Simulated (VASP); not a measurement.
# LuBr3 (P4/mmm) in VASP: notebook

Runs on LuBr3. Level: PBE. Tasks: single point.

Everything below comes from runs of VASP 6.6.1. Logs are shortened: lines on timing, memory, paths and dates and some standing lists are left out, and cuts for length are marked.

### 1 The cell of the first run

Symmetry: P4/mmm, No. 123, tetragonal system. Conventional cell: a = 4.709 Å, b = 4.709 Å, c = 4.658 Å, α = 90.00°, β = 90.00°, γ = 90.00°. Lu (site symmetry 4/mmm) is surrounded by 12 Br at 3.31 to 3.33 Å. Br (site symmetry 4/mmm) has 8 Br at 3.31 Å and 4 Lu at 3.33 Å as nearest neighbours. Br (site symmetry mmm) has 4 Lu at 3.31 Å and 8 Br at 3.31 to 3.33 Å as nearest neighbours.

The cell was built by a generator and needn't be a form met in nature.

### 2 Single point, PBE (species swapped into the Ti3Cu type (P4/mmm, No. 123))

File INCAR:

```
SYSTEM = LuBr3
PREC = Accurate
ENCUT = 520
EDIFF = 1E-6
ISMEAR = 0
SIGMA = 0.1
LREAL = .FALSE.
LASPH = .TRUE.
NELM = 80
ALGO = Normal
ISIF = 2
LWAVE = .FALSE.
LCHARG = .FALSE.
GGA = PE
NBANDS = 31
```

File KPOINTS:

```
Automatic mesh
0
G
  4 4 4
  0 0 0
```

File POSCAR:

```
LuBr3
1.0
    4.7089991479      0.0000000000      0.0000000000
    0.0000000000      4.7089991479      0.0000000000
    0.0000000000      0.0000000000      4.6579157027
Lu Br
1 3
Direct
    0.0000000000      0.0000000000      0.0000000000
    0.5000000000      0.5000000000      0.0000000000
    0.0000000000      0.5000000000      0.5000000000
    0.5000000000      0.0000000000      0.5000000000
```

Potentials or basis: VASP PAW PBE potentials, release 64 (Lu, Br).

Command:

```
$ cat potpaw_PBE.64/Lu/POTCAR potpaw_PBE.64/Br/POTCAR > POTCAR
$ mpirun -np 1 vasp_std > vasp.out
```

OUTCAR:

```text
SYSTEM = LuBr3
   PREC = Accurate
   ENCUT = 520
   EDIFF = 1E-6
   ISMEAR = 0
   LREAL = .FALSE.
   LASPH = .TRUE.
   NELM = 80
   ISIF = 2
   GGA = PE

 ion  position               nearest neighbor table
   1  0.000  0.000  0.000-
   2  0.500  0.500  0.000-
   3  0.000  0.500  0.500-
   4  0.500  0.000  0.500-

  LATTYP: Found a simple tetragonal cell.
 ALAT       =     4.7089991479
 C/A-ratio  =     0.9891519528

  Lattice vectors:

 A1 = (   4.7089991479,   0.0000000000,   0.0000000000)
 A2 = (   0.0000000000,   4.7089991479,   0.0000000000)
 A3 = (   0.0000000000,   0.0000000000,   4.6579157027)

Analysis of symmetry for initial positions (statically):
=====================================================================
 Subroutine PRICEL returns:
 Original cell was already a primitive cell.

 Routine SETGRP: Setting up the symmetry group for a
 simple tetragonal supercell.

 Subroutine GETGRP returns: Found 16 space group operations
 (whereof 16 operations were pure point group operations)
 out of a pool of 16 trial point group operations.

The static configuration has the point symmetry D_4h.

Analysis of symmetry for dynamics (positions and initial velocities):
=====================================================================
 Subroutine PRICEL returns:
 Original cell was already a primitive cell.

 Routine SETGRP: Setting up the symmetry group for a
 simple tetragonal supercell.

 Subroutine GETGRP returns: Found 16 space group operations
 (whereof 16 operations were pure point group operations)
 out of a pool of 16 trial point group operations.

The dynamic configuration has the point symmetry D_4h.

 Subroutine INISYM returns: Found 16 space group operations
 (whereof 16 operations are pure point group operations),
 and found     1 'primitive' translations

----------------------------------------------------------------------------------------

                                     Primitive cell

  volume of cell :     103.2878

  direct lattice vectors                    reciprocal lattice vectors
     4.708999148  0.000000000  0.000000000     0.212359350  0.000000000  0.000000000
     0.000000000  4.708999148  0.000000000     0.000000000  0.212359350  0.000000000
     0.000000000  0.000000000  4.657915703     0.000000000  0.000000000  0.214688299

[... 78 lines left out ...]
   ENCUT  =  520.0 eV  38.22 Ry    6.18 a.u.   8.76  8.76  8.66*2*pi/ulx,y,z
   NELM   =     80;   NELMIN=  2; NELMDL= -5     # of ELM steps
   EDIFF  = 0.1E-05   stopping-criterion for ELM
   LREAL  =      F    real-space projection
   EDIFFG = 0.1E-04   stopping-criterion for IOM
   NSW    =      0    number of steps for IOM
   IBRION =     -1    ionic relax: 0-MD 1-quasi-New 2-CG
   NFREE  =      0    steps in history (QN), initial steepest desc. (CG)
   ISIF   =      2    stress and relaxation
   ISYM   =      2    0-nonsym 1-usesym 2-fastsym
   POTIM  = 0.5000    time-step for ionic-motion
   TEBEG  =    0.0;   TEEND  =   0.0 temperature during run
   PSTRESS=    0.0 pullay stress
   NELECT =      46.0000    total number of electrons
   NUPDOWN=      -1.0000    fix difference up-down
   EMIN   =  10.00;   EMAX   =-10.00  energy-range for DOS
   EFERMI =   0.00;   METHOD = LEGACY
   ISMEAR =     0;   SIGMA  =   0.10  broadening in eV -4-tet -1-fermi 0-gaus
   EFERMI_NEDOS =   21; number of points for ismear=-14 and -15
   IALGO  =     38    algorithm
   IMIX   =      4    mixing-type and parameters
     AMIX     =   0.40;   BMIX     =  1.00
     AMIX_MAG =   1.60;   BMIX_MAG =  1.00
  volume/ion in A,a.u.               =      25.82       174.26
  Fermi-wavevector in a.u.,A,eV,Ry     =   1.250195  2.362526 21.265743  1.562988
  Thomas-Fermi vector in A             =   2.384201
   LORBIT       =      0    0 simple, 1 ext, 2 COOP (PROOUT), +10 PAW based schemes
   GGA     = PE    functional components
   LHFCALC =     F    Hartree Fock is set to
   AEXX    =    0.0000 exact exchange contribution
   IVDW    =     0    specifies the selected vdW correction
   LEPSILON=     F    determine dielectric tensor
   LRPA    =     F    only Hartree local field effects (RPA)
 non-spin polarized calculation
 Gauss-broadening in eV      SIGMA  =   0.10
  energy-cutoff  :      520.00
  volume of cell :      103.29
 maximum number of plane-waves:      2800
 NGX is ok and might be reduce to    36
   NGX = 17   NGY = 17   NGZ = 17

 number of electron      45.9999994 magnetization

 Free energy of the ion-electron system (eV)
  ---------------------------------------------------
  ext. energy  EPLUGINS =         0.00000000
  ---------------------------------------------------
  free energy    TOTEN  =       -12.76162956 eV

  energy without entropy =      -12.75617861  energy(sigma->0) =      -12.75890408

 E-fermi :   3.2660     XC(G=0):  -9.8076

 val. band max:        3.2187151378   @ k =   0.5000   0.2500   0.5000
 cond. band min:       3.2747537976   @ k =   0.5000   0.5000   0.5000
 fundamental gap:      0.0560386598
 Fermi energy:         3.2659653867

 k-point     1 :       0.0000    0.0000    0.0000
  band No.  band energies     occupation
      1     -55.3635      2.00000
      2     -25.8952      2.00000
      3     -25.8919      2.00000
      4     -25.8919      2.00000
      5     -12.4202      2.00000
      6     -10.7563      2.00000
[... 601 lines left out ...]
     30      12.2668      0.00000
     31      12.2680      0.00000

------------------------ aborting loop because EDIFF is reached ----------------------------------------

  FORCE on cell =-STRESS in cart. coord.  units (eV):
  Direction    XX          YY          ZZ          XY          YZ          ZX
  --------------------------------------------------------------------------------------
  -------------------------------------------------------------------------------------
  Total       -0.1029118     -0.1029118      0.0080579      0.0000000      0.0000000      0.0000000
  in kB       -1.5963457     -1.5963457      0.1249923      0.0000000      0.0000000      0.0000000
  external PRESSURE =      -1.0225664 kB  Pullay stress =       0.0000000 kB

 VOLUME and BASIS-vectors are now :
 -----------------------------------------------------------------------------
  energy-cutoff  :      520.00
  volume of cell :      103.29
      direct lattice vectors                 reciprocal lattice vectors
     4.708999148  0.000000000  0.000000000     0.212359350  0.000000000  0.000000000
     0.000000000  4.708999148  0.000000000     0.000000000  0.212359350  0.000000000
     0.000000000  0.000000000  4.657915703     0.000000000  0.000000000  0.214688299

 POSITION                                       TOTAL-FORCE (eV/Angst)
 -----------------------------------------------------------------------------------
      0.00000      0.00000      0.00000         0.000000      0.000000      0.000000
      2.35450      2.35450      0.00000         0.000000      0.000000      0.000000
      0.00000      2.35450      2.32896         0.000000      0.000000      0.000000
      2.35450      0.00000      2.32896         0.000000      0.000000      0.000000
 -----------------------------------------------------------------------------------
    total drift:                               -0.000000     -0.000000      0.000000

  FREE ENERGIE OF THE ION-ELECTRON SYSTEM (eV)
  ---------------------------------------------------
  free  energy   TOTEN  =       -12.7616295621 eV

  energy  without entropy=      -12.7561786055  energy(sigma->0) =      -12.75890408
```

OSZICAR:

```text
N       E                     dE             d eps       ncg     rms          rms(c)
DAV:   1     0.348518606018E+03    0.34852E+03   -0.18734E+04  1650   0.400E+03
DAV:   2     0.348419840464E+02   -0.31368E+03   -0.29323E+03  1402   0.670E+02
DAV:   3    -0.116019380321E+02   -0.46444E+02   -0.44060E+02  1308   0.127E+02
DAV:   4    -0.144409644642E+02   -0.28390E+01   -0.28245E+01  1569   0.327E+01
DAV:   5    -0.145167577367E+02   -0.75793E-01   -0.75764E-01  1566   0.457E+00    0.957E+00
DAV:   6    -0.130424280824E+02    0.14743E+01   -0.13662E+00  1670   0.406E+01    0.527E+00
DAV:   7    -0.127919252160E+02    0.25050E+00   -0.12124E+00  1601   0.774E+00    0.187E+00
DAV:   8    -0.127841570565E+02    0.77682E-02   -0.32657E-01  1541   0.533E+00    0.101E+00
DAV:   9    -0.127608468016E+02    0.23310E-01   -0.61736E-02  1630   0.255E+00    0.347E-01
DAV:  10    -0.127616026453E+02   -0.75584E-03   -0.50644E-03  1487   0.359E-01    0.256E-01
DAV:  11    -0.127618587092E+02   -0.25606E-03   -0.25655E-03  1561   0.521E-01    0.871E-02
DAV:  12    -0.127616290208E+02    0.22969E-03   -0.54901E-04  1620   0.247E-01    0.165E-02
DAV:  13    -0.127616298504E+02   -0.82957E-06   -0.20012E-05  1410   0.262E-02    0.751E-03
DAV:  14    -0.127616295621E+02    0.28824E-06   -0.15102E-06  1045   0.102E-02
   1 F= -.12761630E+02 E0= -.12758904E+02  d E =-.545096E-02
```

stdout:

```text
POSCAR found type information on POSCAR LuBr
 POSCAR found :  2 types and       4 ions
 scaLAPACK will be used
 LDA part: xc-table for (Slater+PW92), standard interpolation
 POSCAR, INCAR and KPOINTS ok, starting setup
 FFT: planning ... GRIDC
 FFT: planning ... GRID_SOFT
 FFT: planning ... GRID
 WAVECAR not read
 entering main loop
```

It took 32 s on 1 thread of AMD EPYC 9R45 (Zen 5), shared host; peak memory 0.21 GiB.

Results:

```yaml
Free_energy: -12.7616 eV
Pressure: -0.1 GPa
Band_gap_on_the_k_mesh: none (metal or under the smearing width)
```

Levels at points of the mesh, in eV from the Fermi level:
```
           k point  band 20  band 21  band 22  band 23  band 24  band 25  band 26  band 27
(0.00, 0.00, 0.00)    -2.21    -0.41    -0.41    -0.39    -0.22     0.58     0.66     1.34
(0.50, 0.00, 0.00)    -3.05    -2.19    -0.95    -0.92     1.49     1.74     2.76     3.30
(0.50, 0.50, 0.00)    -3.28    -2.24    -1.11    -0.16     1.41     2.05     2.93     3.36
(0.00, 0.00, 0.50)    -3.03    -2.17    -1.01    -1.01     1.50     1.81     2.86     3.36
(0.50, 0.00, 0.50)    -3.35    -2.29    -0.99    -0.08     1.41     2.05     2.92     3.33
(0.50, 0.50, 0.50)    -0.68    -0.68    -0.18    -0.09     0.01     1.75     1.76     1.76
```

Spin-orbit coupling is left out, which matters for the levels of Lu.

### 3 Single point, PBE (species swapped into the Ti3Cu type (P4/mmm, No. 123))

File INCAR:

```
PREC     = Accurate       # precision mode
ENCUT    = 520            # plane-wave cutoff, eV
EDIFF    = 1E-6           # SCF threshold, eV
ISMEAR   = 0              # smearing method
SIGMA    = 0.1            # smearing width, eV
LREAL    = F              # projectors in reciprocal space
LASPH    = T              # aspherical terms in the spheres
NELM     = 60             # most SCF steps
ALGO     = Normal         # electronic algorithm
ISIF     = 2              # what is computed and relaxed
LWAVE    = F              # write WAVECAR
LCHARG   = T              # write CHGCAR
GGA      = PE             # functional
LELF     = T              # ELF
LVHAR    = T            
NBANDS   = 31             # bands
```

File KPOINTS:

```
Automatic mesh
0
Gamma
  4 4 4
```

File POSCAR:

```
LuBr3
1.0
    5.4690465400      0.0000000000      0.0000000000
    0.0000000000      5.4690465400      0.0000000000
    0.0000000000      0.0000000000      4.7272135300
Lu Br
1 3
Direct
    0.0000000000      0.0000000000      0.0000000000
    0.5000000000      0.5000000000      0.0000000000
    0.0000000000      0.5000000000      0.5000000000
    0.5000000000      0.0000000000      0.5000000000
```

Potentials or basis: VASP PAW PBE potentials, release 64 (Lu, Br).

Command:

```
$ cat potpaw_PBE.64/Lu/POTCAR potpaw_PBE.64/Br/POTCAR > POTCAR
$ mpirun -np 1 vasp_std > vasp.out
```

OUTCAR:

```text
PREC = Accurate
   ENCUT = 520
   EDIFF = 1E-6
   ISMEAR = 0
   LREAL = F
   LASPH = T
   NELM = 60
   ISIF = 2
   GGA = PE

 ion  position               nearest neighbor table
   1  0.000  0.000  0.000-
   2  0.500  0.500  0.000-
   3  0.000  0.500  0.500-
   4  0.500  0.000  0.500-

  LATTYP: Found a simple tetragonal cell.
[... 802 lines left out ...]

  FORCE on cell =-STRESS in cart. coord.  units (eV):
  Direction    XX          YY          ZZ          XY          YZ          ZX
  --------------------------------------------------------------------------------------
  -------------------------------------------------------------------------------------
  Total       -7.6520055     -7.6520055     -4.2166567      0.0000000      0.0000000      0.0000000
  in kB      -86.7076466    -86.7076466    -47.7804643      0.0000000      0.0000000      0.0000000
  external PRESSURE =     -73.7319192 kB  Pullay stress =       0.0000000 kB

 VOLUME and BASIS-vectors are now :
 -----------------------------------------------------------------------------
  energy-cutoff  :      520.00
  volume of cell :      141.39
      direct lattice vectors                 reciprocal lattice vectors
     5.469046540  0.000000000  0.000000000     0.182847228  0.000000000  0.000000000
     0.000000000  5.469046540  0.000000000     0.000000000  0.182847228  0.000000000
     0.000000000  0.000000000  4.727213530     0.000000000  0.000000000  0.211541111

 POSITION                                       TOTAL-FORCE (eV/Angst)
 -----------------------------------------------------------------------------------
      0.00000      0.00000      0.00000         0.000000      0.000000      0.000000
      2.73452      2.73452      0.00000         0.000000      0.000000      0.000000
      0.00000      2.73452      2.36361         0.000000      0.000000      0.000000
      2.73452      0.00000      2.36361         0.000000      0.000000      0.000000
 -----------------------------------------------------------------------------------
    total drift:                               -0.000000     -0.000000     -0.000000

  FREE ENERGIE OF THE ION-ELECTRON SYSTEM (eV)
  ---------------------------------------------------
  free  energy   TOTEN  =       -11.3821166973 eV

  energy  without entropy=      -11.3749693842  energy(sigma->0) =      -11.37854304
```

OSZICAR:

```text
N       E                     dE             d eps       ncg     rms          rms(c)
DAV:   1     0.357734663722E+03    0.35773E+03   -0.18318E+04  1586   0.363E+03
DAV:   2     0.388808419982E+02   -0.31885E+03   -0.29707E+03  1405   0.667E+02
DAV:   3    -0.113081998356E+02   -0.50189E+02   -0.48437E+02  1339   0.131E+02
DAV:   4    -0.145687190748E+02   -0.32605E+01   -0.32494E+01  1612   0.347E+01
DAV:   5    -0.146303965576E+02   -0.61677E-01   -0.61655E-01  1583   0.431E+00    0.862E+00
DAV:   6    -0.120210735196E+02    0.26093E+01   -0.20799E+00  1528   0.406E+01    0.426E+00
DAV:   7    -0.114674332095E+02    0.55364E+00   -0.16806E+00  1506   0.647E+00    0.211E+00
DAV:   8    -0.115241075449E+02   -0.56674E-01   -0.83996E-01  1385   0.576E+00    0.160E+00
DAV:   9    -0.113975262290E+02    0.12658E+00   -0.10356E-01  1355   0.176E+00    0.598E-01
DAV:  10    -0.113861121539E+02    0.11414E-01   -0.20743E-02  1684   0.664E-01    0.371E-01
DAV:  11    -0.113822059640E+02    0.39062E-02   -0.60029E-03  1516   0.389E-01    0.168E-01
DAV:  12    -0.113825282028E+02   -0.32224E-03   -0.36075E-03  1703   0.300E-01    0.137E-01
DAV:  13    -0.113823228014E+02    0.20540E-03   -0.54465E-04  1415   0.118E-01    0.110E-01
DAV:  14    -0.113821175344E+02    0.20527E-03   -0.26353E-04  1481   0.106E-01    0.313E-02
DAV:  15    -0.113821155286E+02    0.20058E-05   -0.71548E-05  1821   0.410E-02    0.929E-03
DAV:  16    -0.113821188696E+02   -0.33411E-05   -0.51282E-06  1528   0.124E-02    0.826E-03
DAV:  17    -0.113821165998E+02    0.22699E-05   -0.38326E-06  1167   0.121E-02    0.550E-03
DAV:  18    -0.113821166973E+02   -0.97578E-07   -0.14627E-06   908   0.655E-03
   1 F= -.11382117E+02 E0= -.11378543E+02  d E =-.714731E-02
```

stdout:

```text
POSCAR found type information on POSCAR LuBr
 POSCAR found :  2 types and       4 ions
 scaLAPACK will be used
 LDA part: xc-table for (Slater+PW92), standard interpolation
 POSCAR, INCAR and KPOINTS ok, starting setup
 FFT: planning ... GRIDC
 FFT: planning ... GRID_SOFT
 FFT: planning ... GRID
 WAVECAR not read
 entering main loop
```

It took 92 s on 1 thread of Intel Xeon Platinum 8375C at 2.90GHz (Ice Lake), shared host; peak memory 0.28 GiB.

What came out:

- Free energy: -11.3821 eV
- Pressure: -7.4 GPa
- Band gap on the k mesh: none (metal or under the smearing width)

Stress tensor (GPa, compression positive):
```
-8.67  0.00  0.00
 0.00 -8.67  0.00
 0.00  0.00 -4.78
```
